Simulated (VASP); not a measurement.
Input for VASP

POSCAR:
```
PbI2
1
    2.2941830000     1.3245470000    14.5646040000
   -2.2941830000     1.3245470000    14.5646040000
    0.0000000000    -2.6490940000    14.5646040000
Pb I
2 4
Direct
  0.0000000000   0.0000000000   0.0000000000
  0.5000000000   0.5000000000   0.5000000000
  0.8755170000   0.8755170000   0.8755170000
  0.1244830000   0.1244830000   0.1244830000
  0.7088570000   0.7088570000   0.7088570000
  0.2911430000   0.2911430000   0.2911430000
```

### INCAR
```
! general
SYSTEM  = PbI2
PREC    = Accurate
ENCUT   = 300
LREAL   = .FALSE.
LASPH   = .TRUE.

! electronic loop
EDIFF   = 1E-6
NELM    = 100
ALGO    = Normal
LMAXMIX = 4

! smearing
ISMEAR  = -1
SIGMA   = 0.05

! functional
GGA     = PS

! ions
ISIF    = 2

! output
LWAVE   = .FALSE.
LCHARG  = .FALSE.
```

**KPOINTS**
```
K-points
0
Gamma
3 3 3
```

POTCAR, in this order: Pb_d I (PBE.64 set). Program: vasp_std.

Task: Write an equivalent input for Quantum ESPRESSO's pw.x.

Result: One equivalent input (not run):
```
&CONTROL
  calculation = 'scf'
  pseudo_dir = './pseudo'
  outdir = './out'
  tprnfor = .true.
  tstress = .true.
/
&SYSTEM
  ibrav = 0
  nat = 6
  ntyp = 2
  ecutwfc = 70
  occupations = 'smearing'
  smearing = 'fermi-dirac'
  degauss = 0.003675
  input_dft = 'pbesol'
/
&ELECTRONS
  conv_thr = 7.3e-08
  electron_maxstep = 100
/
ATOMIC_SPECIES
  Pb 207.200 Pb.upf
  I 126.904 I.upf
CELL_PARAMETERS angstrom
     2.2941830    1.3245470   14.5646040
    -2.2941830    1.3245470   14.5646040
     0.0000000   -2.6490940   14.5646040
ATOMIC_POSITIONS crystal
  Pb   0.0000000  0.0000000  0.0000000
  Pb   0.5000000  0.5000000  0.5000000
  I    0.8755170  0.8755170  0.8755170
  I    0.1244830  0.1244830  0.1244830
  I    0.7088570  0.7088570  0.7088570
  I    0.2911430  0.2911430  0.2911430
K_POINTS automatic
  3 3 3 0 0 0
```
The two are equivalent in intent, not identical: the potentials are each code's own (VASP's PAW set, PseudoDojo norm-conserving files in pw.x), so ENCUT and ecutwfc are chosen apart and not converted; conv_thr bounds pw.x's estimated SCF error, while EDIFF bounds the energy change between steps.

The structure comes from a computed database's PbI2 entry; how it stands against other phases isn't given here. The cell was not relaxed at this level. The k-mesh is coarse (spacing up to 0.53 per Å, 2π included), so the numbers may not be converged in it.
